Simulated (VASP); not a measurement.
Calculation: PBE GGA, VASP's PBE PAW potentials (set 64) (plane waves; VASP).

Input for VASP

**POSCAR**
```
CdSe
1
    0.0000000000     3.1337450553     3.1337450553
    3.1337450553     0.0000000000     3.1337450553
    3.1337450553     3.1337450553     0.0000000000
Cd Se
1 1
Direct
  0.0000000000   0.0000000000   0.0000000000
  0.2500000000   0.2500000000   0.2500000000
```

INCAR:
```
# general
SYSTEM  = CdSe
PREC    = Accurate
ENCUT   = 520   # plane-wave cut-off (eV)
LREAL   = .FALSE.   # projection in real space or not
LASPH   = .TRUE.   # aspherical one-centre terms

# electronic loop
EDIFF   = 1E-6
NELM    = 100
ALGO    = Normal   # blocked Davidson
LMAXMIX = 4

# smearing
ISMEAR  = 0   # Gaussian
SIGMA   = 0.05

# functional
GGA     = PE

# output
LWAVE   = .TRUE.
LCHARG  = .FALSE.
```

**KPOINTS**
```
Automatic mesh
0
Gamma
6 6 6
0 0 0
```

POTCAR, in this order: Cd Se (PBE.64 set). Program: vasp_std.

Problem. What will the output report for the number of irreducible k-points (NKPTS), largest plane-wave count, number of space-group operations, FFT grid (NGX, NGY, NGZ)?

Solution. 
The number of irreducible k-points (NKPTS) is 16 and the largest plane-wave count is 1676. The number of space-group operations is 24 and the FFT grid (NGX, NGY, NGZ) is 36 × 36 × 36.

The compound is CdSe in the zinc blende structure, whereas wurtzite is the usual form. The cell isn't at its equilibrium volume for these settings: a pressure of about −1.2 GPa remains, so it is somewhat too large.
